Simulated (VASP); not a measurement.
# AgS (P1) in VASP: single point with r2SCAN

Aim: the single point of AgS with r2SCAN.

Program: VASP 6.6.1. These are calculated values, not measurements. Logs are shortened: lines on timing, memory, paths and dates and some standing lists are left out, and cuts for length are marked.

### 1 The structure

The typed cell holds 4 atoms: a = 4.199 Å, b = 4.191 Å, c = 6.755 Å, α = 88.97°, β = 89.85°, γ = 119.67°.

The cell was built by a generator and needn't be a form met in nature.

### 2 Single point, r2SCAN

Input file POSCAR:

```
AgS
1.0
    4.1991932700      0.0142844800      0.0054108900
   -2.0872264600      3.6341284300      0.0377964800
    0.0087290100      0.0754414200      6.7546528300
Ag S
2 2
Direct
    0.3013620000      0.6404860000      0.0080430000
    0.6802590000      0.3482860000      0.5090610000
    0.3029090000      0.6420620000      0.3787950000
    0.6548170000      0.3472030000      0.8966890000
```

Input file INCAR.step1:

```
PREC = Accurate
ENCUT = 520
ISMEAR = -5
SIGMA = 0.0957
LREAL = False
LASPH = True
NELM = 100
LMAXMIX = 4
GGA = PE
ALGO = Normal
EDIFF = 1E-4
LWAVE = True
LCHARG = False
```

Input file INCAR.step2:

```
PREC = Accurate
ENCUT = 520
EDIFF = 1E-6
ISMEAR = 1
SIGMA = 0.0957
LREAL = False
LASPH = True
NELM = 100
ALGO = Normal
ISIF = 2
LWAVE = False
LCHARG = False
LMAXMIX = 4
METAGGA = R2SCAN
LMIXTAU = True
LORBIT = 10
ISTART = 1
```

Input file KPOINTS:

```
Automatic mesh
0
Gamma
  5 5 3
  0 0.5 0
```

Potentials or basis: VASP PAW PBE potentials, release 64 (Ag, S).

The run is started by

```
cat potpaw_PBE.64/Ag/POTCAR potpaw_PBE.64/S/POTCAR > POTCAR
cp INCAR.step1 INCAR
mpirun -np 1 vasp_std > vasp.out
cp INCAR.step2 INCAR
mpirun -np 1 vasp_std > vasp.out
```

OUTCAR:

```text
PREC = Accurate
   ENCUT = 520
   EDIFF = 1E-6
   ISMEAR = 1
   LREAL = False
   LASPH = True
   NELM = 100
   ISIF = 2
   METAGGA = R2SCAN
   LORBIT = 10
   ISTART = 1

 ion  position               nearest neighbor table
   1  0.301  0.640  0.008-   4 2.47   4 2.49   3 2.50   4 2.67
   2  0.680  0.348  0.509-   3 2.43   3 2.59   4 2.62   3 2.74
   3  0.303  0.642  0.379-   2 2.43   1 2.50   2 2.59   2 2.74
   4  0.655  0.347  0.897-   1 2.47   1 2.49   2 2.62   1 2.67

  LATTYP: Found a triclinic cell.
 ALAT       =     4.2158258319
 B/A-ratio  =     0.9960613221
 C/A-ratio  =     1.6023147116
 COS(alpha) =     0.0026186608
 COS(beta)  =     0.0205605269
 COS(gamma) =     0.5039153404

  Lattice vectors:

 A1 = (  -2.1119668100,  -3.6484129100,  -0.0432073700)
 A2 = (  -4.1991932700,  -0.0142844800,  -0.0054108900)
 A3 = (  -0.0087290100,  -0.0754414200,  -6.7546528300)

Analysis of symmetry for initial positions (statically):
=====================================================================
 Subroutine PRICEL returns:
 Original cell was already a primitive cell.

 Routine SETGRP: Setting up the symmetry group for a
 triclinic supercell.

 Subroutine GETGRP returns: Found  1 space group operations
 (whereof  1 operations were pure point group operations)
 out of a pool of  2 trial point group operations.

The static configuration has the point symmetry C_1 .

Analysis of symmetry for dynamics (positions and initial velocities):
=====================================================================
 Subroutine PRICEL returns:
 Original cell was already a primitive cell.

 Routine SETGRP: Setting up the symmetry group for a
 triclinic supercell.

 Subroutine GETGRP returns: Found  1 space group operations
 (whereof  1 operations were pure point group operations)
 out of a pool of  2 trial point group operations.

The dynamic configuration has the point symmetry C_1 .

 Subroutine INISYM returns: Found  1 space group operations
 (whereof  1 operations are pure point group operations),
 and found     1 'primitive' translations

----------------------------------------------------------------------------------------

                                     Primitive cell

  volume of cell :     103.2672

  direct lattice vectors                    reciprocal lattice vectors
     4.199193270  0.014284480  0.005410890     0.237678912  0.136527634 -0.001832002
[... 98 lines left out ...]
   POTIM  = 0.5000    time-step for ionic-motion
   TEBEG  =    0.0;   TEEND  =   0.0 temperature during run
   PSTRESS=    0.0 pullay stress
   NELECT =      34.0000    total number of electrons
   NUPDOWN=      -1.0000    fix difference up-down
   EMIN   =  10.00;   EMAX   =-10.00  energy-range for DOS
   EFERMI =   0.00;   METHOD = LEGACY
   ISMEAR =     1;   SIGMA  =   0.10  broadening in eV -4-tet -1-fermi 0-gaus
   EFERMI_NEDOS =   21; number of points for ismear=-14 and -15
   IALGO  =     38    algorithm
   IMIX   =      4    mixing-type and parameters
     AMIX     =   0.40;   BMIX     =  1.00
     AMIX_MAG =   1.60;   BMIX_MAG =  1.00
  volume/ion in A,a.u.               =      25.82       174.22
  Fermi-wavevector in a.u.,A,eV,Ry     =   1.130439  2.136220 17.386776  1.277892
  Thomas-Fermi vector in A             =   2.267135
   LORBIT       =     10    0 simple, 1 ext, 2 COOP (PROOUT), +10 PAW based schemes
   METAGGA = R2SCAN    functional components
   LHFCALC =     F    Hartree Fock is set to
   AEXX    =    0.0000 exact exchange contribution
   IVDW    =     0    specifies the selected vdW correction
   LEPSILON=     F    determine dielectric tensor
   LRPA    =     F    only Hartree local field effects (RPA)
 non-spin polarized calculation
 Methfessel and Paxton  Order N= 1 SIGMA  =   0.10
  energy-cutoff  :      520.00
  volume of cell :      103.27
 maximum number of plane-waves:      2801
   NGX = 15   NGY = 15   NGZ = 25

 number of electron      33.9999999 magnetization

 Free energy of the ion-electron system (eV)
  ---------------------------------------------------
  ext. energy  EPLUGINS =         0.00000000
  ---------------------------------------------------
  free energy    TOTEN  =       -57.79698746 eV

  energy without entropy =      -57.79471686  energy(sigma->0) =      -57.79623060

 E-fermi :   2.1345     XC(G=0):  -9.5081

 val. band max:        2.1304960646   @ k =  -0.2000   0.1000  -0.0000
 cond. band min:       2.1447858469   @ k =   0.2000   0.1000   0.3333
 fundamental gap:      0.0142897823
 Fermi energy:         2.1344695965

 k-point     1 :       0.0000    0.1000   -0.0000
  band No.  band energies     occupation
      1     -10.5606      2.00000
      2     -10.1602      2.00000
      3      -2.6070      2.00000
      4      -2.4597      2.00000
      5      -2.3838      2.00000
      6      -2.2509      2.00000
[... 565 lines left out ...]
     20       7.4011      0.00000
     21       8.6184      0.00000

 [... further k-points ...]

------------------------ aborting loop because EDIFF is reached ----------------------------------------

  FORCE on cell =-STRESS in cart. coord.  units (eV):
  Direction    XX          YY          ZZ          XY          YZ          ZX
  --------------------------------------------------------------------------------------
  -------------------------------------------------------------------------------------
  Total       -3.3284750     -4.2171230     -3.4596684      0.1579207     -0.0976472     -0.2397831
  in kB      -51.6408854    -65.4281509    -53.6763343      2.4501209     -1.5149852     -3.7202049
  external PRESSURE =     -56.9151235 kB  Pullay stress =       0.0000000 kB

 VOLUME and BASIS-vectors are now :
 -----------------------------------------------------------------------------
  energy-cutoff  :      520.00
  volume of cell :      103.27
      direct lattice vectors                 reciprocal lattice vectors
     4.199193270  0.014284480  0.005410890     0.237678912  0.136527634 -0.001832002
    -2.087226460  3.634128430  0.037796480    -0.000930388  0.274666675 -0.003066497
     0.008729010  0.075441420  6.754652830    -0.000185189 -0.001646298  0.148064725

 POSITION                                       TOTAL-FORCE (eV/Angst)
 -----------------------------------------------------------------------------------
     -0.07129      2.33252      0.08017        -0.024785      0.256839      0.037991
      2.13403      1.31384      3.45538        -0.320107     -0.225393      0.126105
     -0.06485      2.36624      2.58454         0.303645      0.282017      0.181325
      2.03284      1.33878      6.07349         0.041247     -0.313464     -0.345421
 -----------------------------------------------------------------------------------
    total drift:                                0.000361      0.000553     -0.002398

  FREE ENERGIE OF THE ION-ELECTRON SYSTEM (eV)
  ---------------------------------------------------
  free  energy   TOTEN  =       -57.7969874631 eV

  energy  without entropy=      -57.7947168636  energy(sigma->0) =      -57.79623060

 total charge

# of ion       s       p       d       tot
------------------------------------------
    1        0.369   0.289   9.118   9.776
    2        0.350   0.250   9.140   9.740
    3        1.340   2.270   0.000   3.609
    4        1.339   2.271   0.000   3.610
--------------------------------------------------
tot          3.397   5.080  18.258  26.735
```

OUTCAR.step1:

```text
PREC = Accurate
   ENCUT = 520
   ISMEAR = -5
   LREAL = False
   LASPH = True
   NELM = 100
[... 811 lines left out ...]
      2.13403      1.31384      3.45538        -0.302661     -0.206281      0.179396
     -0.06485      2.36624      2.58454         0.286208      0.246861      0.116789
      2.03284      1.33878      6.07349         0.036857     -0.280852     -0.382833
 -----------------------------------------------------------------------------------
    total drift:                                0.001583      0.000887      0.001789

  FREE ENERGIE OF THE ION-ELECTRON SYSTEM (eV)
  ---------------------------------------------------
  free  energy   TOTEN  =       -12.7676379035 eV

  energy  without entropy=      -12.7676379035  energy(sigma->0) =      -12.76763790
```

OSZICAR.step1:

```text
N       E                     dE             d eps       ncg     rms          rms(c)
DAV:   1     0.201290538873E+03    0.20129E+03   -0.16094E+04  1596   0.145E+03
DAV:   2    -0.305729698140E+01   -0.20435E+03   -0.19813E+03  1836   0.288E+02
DAV:   3    -0.139897702904E+02   -0.10932E+02   -0.10704E+02  1911   0.661E+01
DAV:   4    -0.141767311361E+02   -0.18696E+00   -0.18720E+00  1856   0.982E+00
DAV:   5    -0.141811453935E+02   -0.44143E-02   -0.44394E-02  1926   0.150E+00    0.110E+01
DAV:   6    -0.128286815770E+02    0.13525E+01   -0.76827E+00  1711   0.338E+01    0.101E+01
DAV:   7    -0.127953569255E+02    0.33325E-01   -0.12772E+00  1716   0.118E+01    0.551E+00
DAV:   8    -0.128602357903E+02   -0.64879E-01   -0.38420E-01  2188   0.937E+00    0.354E+00
DAV:   9    -0.127746415678E+02    0.85594E-01   -0.30897E-01  2039   0.770E+00    0.840E-01
DAV:  10    -0.127677289343E+02    0.69126E-02   -0.29471E-02  1796   0.254E+00    0.348E-01
DAV:  11    -0.127675830055E+02    0.14593E-03   -0.41338E-03  1931   0.462E-01    0.210E-01
DAV:  12    -0.127676379035E+02   -0.54898E-04   -0.64299E-04  1816   0.203E-01
   1 F= -.12767638E+02 E0= -.12767638E+02  d E =0.000000E+00
```

It took 2.4 min on 1 thread of Intel Xeon Platinum 8488C (Sapphire Rapids), shared host; peak memory 0.27 GiB.

What came out:

| Property | Result |
| --- | --- |
| Free energy | -57.7970 eV |
| Pressure | -5.7 GPa |
| Largest force | 0.468 eV/Å |
| Band gap on the k mesh | none (metal or under the smearing width) |
| Valence electrons inside the program's atomic spheres | Ag 9.78, 9.74; S 3.61 |

Forces in eV/Å, atoms in the order of the input:
```
Ag  -0.025  0.257  0.038
Ag  -0.320 -0.225  0.126
S    0.304  0.282  0.181
S    0.041 -0.313 -0.345
```

Levels at points of the mesh, in eV from the Fermi level:
```csv
k point,band 15,band 16,band 17,band 18,band 19,band 20,band 21
"(0.00, 0.50, 0.00)",-1.90,-1.08,-0.02,0.23,4.90,5.25,6.07
```

Caveat: the PAW data sets were made with another functional, which shifts forces and pressure a little; tetrahedron occupations give inexact forces and stress in metals.
